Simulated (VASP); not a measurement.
# RuRh (an interface model) in VASP: further runs, part 2 of 2

VASP 6.6.1. Earlier steps stand in the parts before.

### 3 Work function, PBE+D3(BJ)

Contents of INCAR:

```
SYSTEM = RuRh
PREC     = Accurate       ! precision mode
ENCUT    = 520            ! plane-wave cutoff, eV
EDIFF    = 1E-6           ! SCF threshold, eV
ISMEAR   = 1              ! smearing method
SIGMA    = 0.1            ! smearing width, eV
LREAL    = .FALSE.        ! projectors in reciprocal space
LASPH    = .TRUE.         ! aspherical terms in the spheres
NELM     = 80             ! most SCF steps
ALGO     = Normal         ! electronic algorithm
ISIF     = 2              ! what is computed and relaxed
LWAVE    = .FALSE.        ! write WAVECAR
LCHARG   = .TRUE.         ! write CHGCAR
LDIPOL   = .TRUE.       
IDIPOL   = 3            
DIPOL    = 0.5 0.5 0.499
GGA      = PE             ! functional
IVDW     = 12             ! dispersion correction
LELF     = .TRUE.         ! ELF
LVHAR    = .TRUE.       
LVACPOTAV= .TRUE.
```

Contents of KPOINTS:

```
Automatic mesh
0
G
  14 14 1
  0 0 0
```

Contents of POSCAR:

```
RuRh                                    
1.0
    2.7193470000      0.0000000000      0.0000000000
   -1.3596735000      2.3550235400      0.0000000000
    0.0000000000      0.0000000000     27.8262814600
  Ru              Rh            
     4     4
Selective dynamics
Direct
     0.3333330000000032    0.6666669999999968    0.2156234899999987   F   F   F
     0.6666669999999968    0.3333330000000032    0.2906797906897805   T   T   T
     0.3333330000000032    0.6666669999999968    0.3675717427555910   T   T   T
     0.6666669999999968    0.3333330000000032    0.4436979981466562   T   T   T
     0.6666669999999968    0.3333330000000032    0.5327241218431401   T   T   T
     0.3333340000000007    0.6666659999999993    0.6122663947275030   T   T   T
     0.0000000000000000    0.0000000000000000    0.6914291880636887   T   T   T
     0.6666669999999968    0.3333330000000032    0.7688660708268300   T   T   T
```

Potentials or basis: VASP PAW PBE potentials, release 64 (Ru_pv, Rh_pv).

On the command line:

```
cat potpaw_PBE.64/Ru_pv/POTCAR potpaw_PBE.64/Rh_pv/POTCAR > POTCAR
mpirun -np 1 vasp_std > vasp.out
```

OUTCAR:

```text
SYSTEM = RuRh
   PREC = Accurate
   ENCUT = 520
   EDIFF = 1E-6
   ISMEAR = 1
   LREAL = .FALSE.
   LASPH = .TRUE.
   NELM = 80
   ISIF = 2
   GGA = PE
   IVDW = 12
 IVDW          = 12

 ion  position               nearest neighbor table
   1  0.333  0.667  0.216-   2 2.61   2 2.61   2 2.61
   2  0.667  0.333  0.291-   1 2.61   1 2.61   1 2.61   3 2.65   3 2.65   3 2.65
   3  0.333  0.667  0.368-   4 2.64   4 2.64   4 2.64   2 2.65   2 2.65   2 2.65
   4  0.667  0.333  0.444-   5 2.48   3 2.64   3 2.64   3 2.64
   5  0.667  0.333  0.533-   4 2.48   6 2.71   6 2.71   6 2.71
   6  0.333  0.667  0.612-   7 2.71   7 2.71   7 2.71   5 2.71   5 2.71   5 2.71
   7  0.000  0.000  0.691-   8 2.67   8 2.67   8 2.67   6 2.71   6 2.71   6 2.71
   8  0.667  0.333  0.769-   7 2.67   7 2.67   7 2.67

  LATTYP: Found a hexagonal cell.
 ALAT       =     2.7193470000
 C/A-ratio  =    10.2327071389

  Lattice vectors:

 A1 = (   2.7193470000,   0.0000000000,   0.0000000000)
 A2 = (  -1.3596735000,   2.3550235400,   0.0000000000)
[... 212 lines left out ...]

 k-point     1 :       0.0000    0.0000    0.0000
  band No.  band energies     occupation
      1     -41.3010      2.00000
      2     -41.0215      2.00000
      3     -40.8027      2.00000
      4     -40.8027      2.00000
      5     -40.7334      2.00000
      6     -40.6960      2.00000
[... 1717 lines left out ...]
     68      12.5012      0.00000
     69      12.7984      0.00000

------------------------ aborting loop because EDIFF is reached ----------------------------------------

 Edisp (eV)   -4.25835

 E8    (eV) :    -1.9581

  FORCE on cell =-STRESS in cart. coord.  units (eV):
  Direction    XX          YY          ZZ          XY          YZ          ZX
  --------------------------------------------------------------------------------------
  -------------------------------------------------------------------------------------
  Total      -8.47532    -8.47532    -4.28422     0.00000     0.00000     0.00000
  in kB     -76.19938   -76.19938   -38.51835     0.00000     0.00000     0.00000
  external pressure =      -63.64 kB  Pullay stress =        0.00 kB

 VOLUME and BASIS-vectors are now :
 -----------------------------------------------------------------------------
  energy-cutoff  :      520.00
  volume of cell :      178.20
      direct lattice vectors                 reciprocal lattice vectors
     2.719347000  0.000000000  0.000000000     0.367735342  0.212312103  0.000000000
    -1.359673500  2.355023540  0.000000000     0.000000000  0.424624206  0.000000000
     0.000000000  0.000000000 27.826281460     0.000000000  0.000000000  0.035937249

 POSITION                                       TOTAL-FORCE (eV/Angst)
 -----------------------------------------------------------------------------------
     -0.00000      1.57002      6.00000         0.000000      0.000000      0.210295
      1.35967      0.78501      8.08854         0.000000      0.000000      0.087856
     -0.00000      1.57002     10.22815        -0.000000      0.000000      0.007729
      1.35967      0.78501     12.34647        -0.000000      0.000000     -0.007187
      1.35967      0.78501     14.82373        -0.000000     -0.000000     -0.004070
      0.00000      1.57001     17.03710         0.000000     -0.000000     -0.006665
      0.00000      0.00000     19.23990         0.000000      0.000000     -0.103333
      1.35967      0.78501     21.39468         0.000000     -0.000000     -0.184625
 -----------------------------------------------------------------------------------
    total drift:                               -0.005637      0.003255      0.003002

  FREE ENERGIE OF THE ION-ELECTRON SYSTEM (eV)
  ---------------------------------------------------
  free  energy   TOTEN  =       -67.8492493371 eV

  energy  without entropy=      -67.8525259735  energy(sigma->0) =      -67.85034155

 vacuum level on the upper side and lower side of the slab        10.788        10.665
```

OSZICAR:

```text
N       E                     dE             d eps       ncg     rms          rms(c)
DAV:   1     0.147188275855E+04    0.14719E+04   -0.73466E+04  3600   0.177E+03
DAV:   2    -0.139729842217E+02   -0.14859E+04   -0.14473E+04  3504   0.557E+02
DAV:   3    -0.660867867170E+02   -0.52114E+02   -0.49264E+02  4108   0.106E+02
[... 36 lines left out ...]
DAV:  40    -0.635908904796E+02    0.59519E-05   -0.33145E-05  3480   0.212E-02    0.219E-02
DAV:  41    -0.635908919653E+02   -0.14857E-05   -0.31991E-06  2228   0.708E-03    0.192E-02
DAV:  42    -0.635909012320E+02   -0.92667E-05   -0.18440E-05  2739   0.177E-02    0.267E-02
DAV:  43    -0.635909032994E+02   -0.20674E-05   -0.11987E-06  2082   0.566E-03    0.245E-02
DAV:  44    -0.635909036575E+02   -0.35811E-06   -0.86969E-07  2170   0.399E-03
   1 F= -.67849249E+02 E0= -.67850342E+02  d E =0.327664E-02
```

stdout:

```text
POSCAR found type information on POSCAR RuRh
 POSCAR found :  2 types and       8 ions
 scaLAPACK will be used
 LDA part: xc-table for (Slater+PW92), standard interpolation
 POSCAR, INCAR and KPOINTS ok, starting setup
 FFT: planning ... GRIDC
 FFT: planning ... GRID_SOFT
 FFT: planning ... GRID
 WAVECAR not read
 entering main loop
 -----------------------------------------------------------------------------
|                                                                             |
|           W    W    AA    RRRRR   N    N  II  N    N   GGGG   !!!           |
|           W    W   A  A   R    R  NN   N  II  NN   N  G    G  !!!           |
|           W    W  A    A  R    R  N N  N  II  N N  N  G       !!!           |
|           W WW W  AAAAAA  RRRRR   N  N N  II  N  N N  G  GGG   !            |
|           WW  WW  A    A  R   R   N   NN  II  N   NN  G    G                |
|           W    W  A    A  R    R  N    N  II  N    N   GGGG   !!!           |
|                                                                             |
|     Did not find any points to average over, which means that no vacuum     |
|     field-free region was found. Please increase the size of  your cell     |
|     in the dimension of the dipole correction to obtain accurate            |
|     workfunction values.                                                    |
|                                                                             |
 -----------------------------------------------------------------------------
```

Wall time 7.9 min (1 thread of Intel Xeon 6975P-C (Granite Rapids), shared host); peak memory 0.41 GiB.

Results:

| Quantity | Value |
| --- | --- |
| Free energy | -67.8492 eV |
| Largest force | 0.210 eV/Å |
| Band gap on the k mesh | none (metal or under the smearing width) |
| Dispersion energy per atom | -0.532 eV |
| Work function of the upper face | 5.17 eV |
| Work function of the lower face | 5.04 eV |

Forces on the atoms (eV/Å):
```
Ru   0.000  0.000  0.210
Ru   0.000  0.000  0.088
Ru   0.000  0.000  0.008
Ru   0.000  0.000 -0.007
Rh   0.000  0.000 -0.004
Rh   0.000  0.000 -0.007
Rh   0.000  0.000 -0.103
Rh   0.000  0.000 -0.185
```

### 4 Work function, PBE

Changes to INCAR since step 3:

```diff
@@ -17,3 +17,2 @@
 GGA      = PE             ! functional
-IVDW     = 12             ! dispersion correction
 LELF     = .TRUE.         ! ELF
```

Contents of KPOINTS:

```
Automatic mesh
0
G
  21 21 1
  0 0 0
```

POSCAR is that of step 3.

Potentials or basis: VASP PAW PBE potentials, release 64 (Ru_pv, Rh_pv).

On the command line:

```
cat potpaw_PBE.64/Ru_pv/POTCAR potpaw_PBE.64/Rh_pv/POTCAR > POTCAR
mpirun -np 1 vasp_std > vasp.out
```

OUTCAR:

```text
SYSTEM = RuRh
   PREC = Accurate
   ENCUT = 520
   EDIFF = 1E-6
   ISMEAR = 1
   LREAL = .FALSE.
   LASPH = .TRUE.
   NELM = 80
   ISIF = 2
   GGA = PE

 ion  position               nearest neighbor table
   1  0.333  0.667  0.216-   2 2.61   2 2.61   2 2.61
   2  0.667  0.333  0.291-   1 2.61   1 2.61   1 2.61   3 2.65   3 2.65   3 2.65
   3  0.333  0.667  0.368-   4 2.64   4 2.64   4 2.64   2 2.65   2 2.65   2 2.65
   4  0.667  0.333  0.444-   5 2.48   3 2.64   3 2.64   3 2.64
   5  0.667  0.333  0.533-   4 2.48   6 2.71   6 2.71   6 2.71
   6  0.333  0.667  0.612-   7 2.71   7 2.71   7 2.71   5 2.71   5 2.71   5 2.71
   7  0.000  0.000  0.691-   8 2.67   8 2.67   8 2.67   6 2.71   6 2.71   6 2.71
   8  0.667  0.333  0.769-   7 2.67   7 2.67   7 2.67

  LATTYP: Found a hexagonal cell.
 ALAT       =     2.7193470000
 C/A-ratio  =    10.2327071389

  Lattice vectors:

 A1 = (   2.7193470000,   0.0000000000,   0.0000000000)
 A2 = (  -1.3596735000,   2.3550235400,   0.0000000000)
 A3 = (   0.0000000000,   0.0000000000,  27.8262814600)

Analysis of symmetry for initial positions (statically):
=====================================================================
 Subroutine PRICEL returns:
 Original cell was already a primitive cell.

 Routine SETGRP: Setting up the symmetry group for a
 hexagonal supercell.

 Subroutine GETGRP returns: Found  6 space group operations
 (whereof  6 operations were pure point group operations)
 out of a pool of 24 trial point group operations.

The static configuration has the point symmetry C_3v.

Analysis of symmetry for dynamics (positions and initial velocities):
=====================================================================
 Subroutine PRICEL returns:
 Original cell was already a primitive cell.

 Routine SETGRP: Setting up the symmetry group for a
 hexagonal supercell.

 Subroutine GETGRP returns: Found  6 space group operations
 (whereof  6 operations were pure point group operations)
 out of a pool of 24 trial point group operations.

The dynamic configuration has the point symmetry C_3v.

Analysis of constrained symmetry for selective dynamics:
=====================================================================
 Subroutine PRICEL returns:
 Original cell was already a primitive cell.

 Routine SETGRP: Setting up the symmetry group for a
 hexagonal supercell.

 Subroutine GETGRP returns: Found  6 space group operations
 (whereof  6 operations were pure point group operations)
 out of a pool of 24 trial point group operations.

The constrained configuration has the point symmetry C_3v.

 Subroutine INISYM returns: Found  6 space group operations
 (whereof  6 operations are pure point group operations),
 and found     1 'primitive' translations

----------------------------------------------------------------------------------------

                                     Primitive cell

  volume of cell :     178.2030

  direct lattice vectors                    reciprocal lattice vectors
     2.719347000  0.000000000  0.000000000     0.367735342  0.212312103  0.000000000
    -1.359673500  2.355023540  0.000000000     0.000000000  0.424624206  0.000000000
[... 80 lines left out ...]
   number of dos      NEDOS =    301   number of ions     NIONS =      8
   total plane-waves  NPLWV =  84000
   dimension x,y,z NGX =    20 NGY =   20 NGZ =  210
   dimension x,y,z NGXF=    40 NGYF=   40 NGZF=  420
   ions per type =               4   4
   NGX,Y,Z   is equivalent  to a cutoff of  12.23, 12.23, 12.55 a.u.
   NGXF,Y,Z  is equivalent  to a cutoff of  24.45, 24.45, 25.09 a.u.
 SYSTEM =  RuRh
   PREC   = accura    normal or accurate (medium, high low for compatibility)
   ISTART =      0    job   : 0-new  1-cont  2-samecut
   ICHARG =      2    charge: 1-file 2-atom 10-const
   ISPIN  =      1    spin polarized calculation?
   LNONCOLLINEAR =      F non collinear calculations
   LSORBIT =      F    spin-orbit coupling
   LASPH  =      T    aspherical Exc in radial PAW
   ENCUT  =  520.0 eV  38.22 Ry    6.18 a.u.   5.06  5.06 51.74*2*pi/ulx,y,z
   NELM   =     80;   NELMIN=  2; NELMDL= -5     # of ELM steps
   EDIFF  = 0.1E-05   stopping-criterion for ELM
   LREAL  =      F    real-space projection
   EDIFFG = 0.1E-04   stopping-criterion for IOM
   NSW    =      0    number of steps for IOM
   IBRION =     -1    ionic relax: 0-MD 1-quasi-New 2-CG
   NFREE  =      0    steps in history (QN), initial steepest desc. (CG)
   ISIF   =      2    stress and relaxation
   ISYM   =      2    0-nonsym 1-usesym 2-fastsym
   POTIM  = 0.5000    time-step for ionic-motion
   TEBEG  =    0.0;   TEEND  =   0.0 temperature during run
   PSTRESS=    0.0 pullay stress
   NELECT =     116.0000    total number of electrons
   NUPDOWN=      -1.0000    fix difference up-down
   EMIN   =  10.00;   EMAX   =-10.00  energy-range for DOS
   EFERMI =   0.00;   METHOD = LEGACY
   ISMEAR =     1;   SIGMA  =   0.10  broadening in eV -4-tet -1-fermi 0-gaus
   EFERMI_NEDOS =   21; number of points for ismear=-14 and -15
   IALGO  =     38    algorithm
   IMIX   =      4    mixing-type and parameters
     AMIX     =   0.40;   BMIX     =  1.00
     AMIX_MAG =   1.60;   BMIX_MAG =  1.00
  volume/ion in A,a.u.               =      22.28       150.32
  Fermi-wavevector in a.u.,A,eV,Ry     =   1.418804  2.681151 27.388602  2.013005
  Thomas-Fermi vector in A             =   2.539891
   LORBIT       =      0    0 simple, 1 ext, 2 COOP (PROOUT), +10 PAW based schemes
   GGA     = PE    functional components
   LHFCALC =     F    Hartree Fock is set to
   AEXX    =    0.0000 exact exchange contribution
   IVDW    =     0    specifies the selected vdW correction
   LEPSILON=     F    determine dielectric tensor
   LRPA    =     F    only Hartree local field effects (RPA)
 non-spin polarized calculation
 Methfessel and Paxton  Order N= 1 SIGMA  =   0.10
  energy-cutoff  :      520.00
  volume of cell :      178.20
 maximum number of plane-waves:      4847
   NGX = 11   NGY = 11   NGZ =103

 dipolmoment           0.000000      0.000000     -0.001321 electrons x Angstroem

 number of electron     116.0000012 magnetization

 dipolmoment           0.000000      0.000000      0.003169 electrons x Angstroem

 Free energy of the ion-electron system (eV)
  ---------------------------------------------------
  ext. energy  EPLUGINS =         0.00000000
  ---------------------------------------------------
  free energy    TOTEN  =       -63.57480779 eV

  energy without entropy =      -63.58066181  energy(sigma->0) =      -63.57675913

 E-fermi :   5.6297     XC(G=0):  -9.4707

 val. band max:        5.6215501114   @ k =   0.4762   0.0476   0.0000
 cond. band min:       5.6455386645   @ k =   0.3333   0.3333   0.0000
 fundamental gap:      0.0239885531
 Fermi energy:         5.6297406027

 k-point     1 :       0.0000    0.0000    0.0000
  band No.  band energies     occupation
      1     -41.3134      2.00000
      2     -41.0272      2.00000
      3     -40.8371      2.00000
      4     -40.8371      2.00000
      5     -40.7303      2.00000
      6     -40.7196      2.00000
[... 1717 lines left out ...]
     68       6.8986     -0.00000
     69       7.1677     -0.00000

 [... further k-points ...]

------------------------ aborting loop because EDIFF is reached ----------------------------------------

  FORCE on cell =-STRESS in cart. coord.  units (eV):
  Direction    XX          YY          ZZ          XY          YZ          ZX
  --------------------------------------------------------------------------------------
  -------------------------------------------------------------------------------------
  Total       -4.0879511     -4.0879510     -0.3485630      0.0000000      0.0000000      0.0000000
  in kB      -36.7537132    -36.7537118     -3.1338397      0.0000000      0.0000000      0.0000000
  external PRESSURE =     -25.5470882 kB  Pullay stress =       0.0000000 kB

 VOLUME and BASIS-vectors are now :
 -----------------------------------------------------------------------------
  energy-cutoff  :      520.00
  volume of cell :      178.20
      direct lattice vectors                 reciprocal lattice vectors
     2.719347000  0.000000000  0.000000000     0.367735342  0.212312103  0.000000000
    -1.359673500  2.355023540  0.000000000     0.000000000  0.424624206  0.000000000
     0.000000000  0.000000000 27.826281460     0.000000000  0.000000000  0.035937249

 POSITION                                       TOTAL-FORCE (eV/Angst)
 -----------------------------------------------------------------------------------
     -0.00000      1.57002      6.00000        -0.000000      0.000000      0.019364
      1.35967      0.78501      8.08854         0.000000     -0.000000      0.034335
     -0.00000      1.57002     10.22815        -0.000000      0.000000     -0.040561
      1.35967      0.78501     12.34647         0.000000      0.000000      0.036199
      1.35967      0.78501     14.82373         0.000000      0.000000     -0.070538
      0.00000      1.57001     17.03710        -0.000000      0.000000      0.046669
      0.00000      0.00000     19.23990        -0.000000      0.000000     -0.036374
      1.35967      0.78501     21.39468         0.000000     -0.000000      0.010906
 -----------------------------------------------------------------------------------
    total drift:                               -0.005636      0.003254      0.002046

  FREE ENERGIE OF THE ION-ELECTRON SYSTEM (eV)
  ---------------------------------------------------
  free  energy   TOTEN  =       -63.5748077940 eV

  energy  without entropy=      -63.5806618100  energy(sigma->0) =      -63.57675913

 vacuum level on the upper side and lower side of the slab        10.767        10.679
```

Wall time 17 min (1 thread of Intel Xeon 6975P-C (Granite Rapids), shared host); peak memory 0.56 GiB.

Results:

* Free energy: -63.5748 eV
* Largest force: 0.071 eV/Å
* Band gap on the k mesh: none (metal or under the smearing width)
* Work function of the upper face: 5.14 eV
* Work function of the lower face: 5.05 eV

Forces in eV/Å, atoms in the order of the input:
```
Ru   0.000  0.000  0.019
Ru   0.000  0.000  0.034
Ru   0.000  0.000 -0.041
Ru   0.000  0.000  0.036
Rh   0.000  0.000 -0.071
Rh   0.000  0.000  0.047
Rh   0.000  0.000 -0.036
Rh   0.000  0.000  0.011
```

### 5 Overview

```tsv
level	k mesh	gap on the mesh (eV)	largest force (eV/Å)	work function (eV)
PBE	14 × 14 × 1	none	0.05	5.17
PBE+D3(BJ)	14 × 14 × 1	none	0.21	5.17
PBE	21 × 21 × 1	none	0.07	5.14
```

Alike in all rows: task work function; potentials or basis VASP PAW PBE potentials, release 64 (Ru_pv, Rh_pv); no spin polarisation; cell as given; cutoff (eV) 520; smearing methfessel-paxton 0.1 eV.

Every run on the cell as given and a fine mesh finds a metal.

Absolute energies hang on the potentials; compare differences alone.
